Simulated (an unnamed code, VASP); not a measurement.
## Cross-check of AlP between VASP and the unnamed code

Wanted: the spread between two codes on one cell, functional and k mesh. The cell is taken from a series of runs on this material, whose earlier steps may have relaxed, scaled, displaced or heated it; both programs get it as it stands.

Method: plane waves, with VASP 6.6.1 beside it; HSE06, in the unnamed code.

**1. The starting structure**

It takes space group I-4m2 (No. 119, tetragonal). The conventional cell has a = 3.829 Å, b = 3.829 Å, c = 5.525 Å, α = 90.00°, β = 90.00°, γ = 90.00°. Nearest to P lie 4 Al at 2.36 Å. Nearest to Al lie 4 P at 2.36 Å. Farther neighbours are not listed.

Coordinates:

```xyz
4
Lattice="3.8293 0.0000 0.0000 0.0000 3.8293 0.0000 0.0000 0.0000 5.5251" Properties=species:S:1:pos:R:3 pbc="T T T"
P     1.9147    0.0000    4.1439
P     0.0000    1.9147    1.3813
Al    0.0000    0.0000    0.0000
Al    1.9147    1.9147    2.7626
```

**2. VASP: single point, HSE06**

A single point takes one fixed geometry, so differences don't come from the geometry; what else differs is listed under the comparison.

Lines of VASP's logs that name or quote its potential files are left out.

The run reads the wave functions of an earlier VASP run, which isn't shown here.

The input, INCAR:

```
SYSTEM = AlP
PREC = Accurate
ENCUT = 400
EDIFF = 1E-06
NELM = 100
ISMEAR = -1
SIGMA = 0.02
LREAL = .FALSE.
ALGO = Normal
LHFCALC = .TRUE.
AEXX = 0.25
GGA = PE
HFSCREEN = 0.208
LASPH = .TRUE.
NBANDS = 14
PRECFOCK = Fast
LORBIT = 11
LWAVE = .FALSE.
LCHARG = .FALSE.
KPAR = 8
ISIF = 2
```

The input, POSCAR:

```
AlP
1.0
    3.8293348500      0.0000000000      0.0000000000
    0.0000000000      3.8293348500      0.0000000000
    0.0000000000      0.0000000000      5.5251486288
P Al
2 2
Direct
    0.5000000000      0.0000000000      0.7500000000
    0.0000000000      0.5000000000      0.2500000000
    0.0000000000      0.0000000000      0.0000000000
    0.5000000000      0.5000000000      0.5000000000
```

The input, KPOINTS:

```
Automatic mesh
0
Gamma
5 5 4
0 0 0
```

Potentials, in the order of the species: P and Al (PBE family, release 64).

Launch:

```console
mpirun -np 8 vasp_std
```

Numbers of over 12 decimals in the logs are rounded to 6 here.

The program printed:

```text
[banner, memory and clock lines left out]
running    8 mpi-ranks, on    1 nodes
 distrk:  each k-point on    1 cores,    8 groups
 distr:  one band on    1 cores,    1 groups

 POSCAR found type information on POSCAR P Al
 POSCAR found :  2 types and       4 ions
|                                                                             |
|           W    W    AA    RRRRR   N    N  II  N    N   GGGG   !!!           |
|           W    W   A  A   R    R  NN   N  II  NN   N  G    G  !!!           |
|           W    W  A    A  R    R  N N  N  II  N N  N  G       !!!           |
|           W WW W  AAAAAA  RRRRR   N  N N  II  N  N N  G  GGG   !            |
|           WW  WW  A    A  R   R   N   NN  II  N   NN  G    G                |
|           W    W  A    A  R    R  N    N  II  N    N   GGGG   !!!           |
|                                                                             |
|     For optimal performance we recommend to set                             |
|       NCORE = 2 up to number-of-cores-per-socket                            |
|     NCORE specifies how many cores store one orbital (NPAR=cpu/NCORE).      |
|     This setting can greatly improve the performance of VASP for DFT.       |
|     The default, NCORE=1 might be grossly inefficient on modern             |
|     multi-core architectures or massively parallel machines. Do your        |
|     Unfortunately you need to use the default for GW and RPA                |
|     calculations (for HF NCORE is supported but not extensively tested      |
|     yet).                                                                   |
|                                                                             |

 LDA part: xc-table for (Slater+PW92), standard interpolation
 found WAVECAR, reading the header
 POSCAR, INCAR and KPOINTS ok, starting setup
 FFT: planning ... GRIDC
 FFT: planning ... GRID_SOFT
 FFT: planning ... GRID
 reading WAVECAR
 the WAVECAR file was read successfully
 initial charge from wavefunction
 entering main loop
       N       E                     dE             d eps       ncg     rms          rms(c)
DAV:   1    -0.239811282087E+02   -0.23981E+02   -0.92311E-01   676   0.535E+00    0.125E+01
DAV:   2    -0.239870487434E+02   -0.59205E-02   -0.18131E-02   576   0.805E-01    0.808E+00
DAV:   3    -0.239860110741E+02    0.10377E-02   -0.50172E-04   624   0.159E-01    0.487E+00
DAV:   4    -0.239855794629E+02    0.43161E-03   -0.84632E-05   588   0.588E-02    0.288E+00
DAV:   5    -0.239854333155E+02    0.14615E-03   -0.33753E-05   594   0.341E-02    0.168E+00
DAV:   6    -0.239853815198E+02    0.51796E-04   -0.12659E-05   684   0.212E-02    0.955E-01
DAV:   7    -0.239853640496E+02    0.17470E-04   -0.38614E-06   570   0.121E-02    0.546E-01
DAV:   8    -0.239853584342E+02    0.56154E-05   -0.11711E-06   372   0.733E-03    0.320E-01
DAV:   9    -0.239853567782E+02    0.16560E-05   -0.75902E-07   342   0.607E-03    0.181E-01
DAV:  10    -0.239853563538E+02    0.42445E-06   -0.29366E-07   330   0.403E-03
   1 F= -.23985356E+02 E0= -.23985356E+02  d E =-.161881E-10
```

Hardware: 8 MPI ranks of Intel Xeon 6975P-C (Granite Rapids), shared host.

OUTCAR, selected parts (step 2):

```text
ion  position               nearest neighbor table
   1  0.500  0.000  0.750-   3 2.36   4 2.36   4 2.36   3 2.36
   2  0.000  0.500  0.250-   3 2.36   4 2.36   3 2.36   4 2.36
   3  0.000  0.000  0.000-   1 2.36   2 2.36   2 2.36   1 2.36
   4  0.500  0.500  0.500-   1 2.36   2 2.36   1 2.36   2 2.36

  LATTYP: Found a simple tetragonal cell.
 ALAT       =     3.8293348500
 C/A-ratio  =     1.4428481303

 Subroutine GETGRP returns: Found  8 space group operations
 (whereof  8 operations were pure point group operations)

The static configuration has the point symmetry D_2d.

 Found     18 irreducible k-points:

   k-points           NKPTS =     18   k-points in BZ     NKDIM =    100   number of bands    NBANDS=     14

   dimension x,y,z NGX =    28 NGY =   28 NGZ =   36
   dimension x,y,z NGXF=    56 NGYF=   56 NGZF=   72

   ENCUT  =  400.0 eV  29.40 Ry    5.42 a.u.   6.24  6.24  9.01*2*pi/ulx,y,z

   NELECT =      16.0000    total number of electrons

 k-points in reciprocal lattice and weights: Automatic mesh
   0.00000000  0.00000000  0.00000000       0.010
   0.20000000  0.00000000  0.00000000       0.040
   0.40000000  0.00000000  0.00000000       0.040
   0.20000000  0.20000000  0.00000000       0.040
   0.40000000  0.20000000  0.00000000       0.080
   0.40000000  0.40000000  0.00000000       0.040
   0.00000000  0.00000000  0.25000000       0.020
   0.20000000  0.00000000  0.25000000       0.080
   0.40000000  0.00000000  0.25000000       0.080
[...]
0.40000000  0.20000000  0.50000000       0.080
   0.40000000  0.40000000  0.50000000       0.040

  exchange ACFDT corr.  =         0.00000000  see jH, gK, PRB 81, 115126

 average (electrostatic) potential at core
       1 -79.0013       2 -79.0013       3 -71.0724       4 -71.0724

 E-fermi :   4.5970

 k-point     1 :       0.0000    0.0000    0.0000
  band No.  band energies     occupation
    ...
      4       1.9140      2.00000
      5       1.9140      2.00000
      6       4.0805      2.00000
      7       4.1799      2.00000
      8       4.1799      2.00000
      9       6.4831      0.00000
     10       7.5063      0.00000
     11       8.4102      0.00000
     12       9.6381      0.00000
     13       9.6381      0.00000
    ...

 k-point     2 :       0.2000    0.0000    0.0000
  band No.  band energies     occupation
    ...
      4       0.6870      2.00000
      5       2.1856      2.00000
      6       2.3989      2.00000
      7       3.3614      2.00000
      8       4.1047      2.00000
      9       7.2119      0.00000
     10       9.2601      0.00000
     11       9.4662      0.00000
     12       9.6058      0.00000
     13       9.9570      0.00000
    ...

 k-point     3 :       0.4000    0.0000    0.0000
  band No.  band energies     occupation
    ...
      4       0.1178      2.00000
      5       0.3992      2.00000
      6       1.7643      2.00000
      7       2.8968      2.00000
      8       3.6882      2.00000
      9       8.2737      0.00000
     10       9.4370      0.00000
     11      10.3911      0.00000
     12      10.8325      0.00000
     13      11.4025      0.00000
    ...

  Total        0.7947236      0.7947236     -0.0731361      0.0000000      0.0000000      0.0000000
  in kB       15.7157828     15.7157828     -1.4462770      0.0000000      0.0000000      0.0000000
  external PRESSURE =       9.9950962 kB  Pullay stress =       0.0000000 kB

  energy-cutoff  :      400.00
  volume of cell :       81.02
      direct lattice vectors                 reciprocal lattice vectors
     3.829334850  0.000000000  0.000000000     0.261141958  0.000000000  0.000000000
     0.000000000  3.829334850  0.000000000     0.000000000  0.261141958  0.000000000
     0.000000000  0.000000000  5.525148629     0.000000000  0.000000000  0.180990606

 POSITION                                       TOTAL-FORCE (eV/Angst)
 -----------------------------------------------------------------------------------
      1.91467      0.00000      4.14386        -0.000000     -0.000000      0.000000
      0.00000      1.91467      1.38129        -0.000000     -0.000000      0.000000
      0.00000      0.00000      0.00000         0.000000      0.000000      0.000000
      1.91467      1.91467      2.76257         0.000000      0.000000      0.000000
 -----------------------------------------------------------------------------------
    total drift:                               -0.000000     -0.000000      0.000000

  FREE ENERGIE OF THE ION-ELECTRON SYSTEM (eV)
  ---------------------------------------------------
  free  energy   TOTEN  =       -23.9853563538 eV

  energy  without entropy=      -23.9853563538  energy(sigma->0) =      -23.98535635

 total charge
# of ion       s       p       d       tot
------------------------------------------
    1        1.005   1.618   0.000   2.623
    2        1.005   1.618   0.000   2.623
    3        0.450   0.403   0.000   0.853
    4        0.450   0.403   0.000   0.853
--------------------------------------------------
tot          2.911   4.043   0.000   6.954

[... 3 further parts left out ...]
```

The run ends at a pressure of 1.00 GPa.

(Part 1 of 2 ends here.)

[Lines on the potential files, build, host, timing and source positions are cut from VASP's logs without a mark.]

[Logs are printed without paths, hosts, clocks, repeated set-up lines and the standing remarks that a program may print on its own settings, such as how far it seeks lower states.]

[Hosts, paths, dates, database ids (printed as entryN), source tags and the programs' standing remarks are cut or masked in the printed files.]

[VASP runs that did not converge can be left out without a line of their own.]
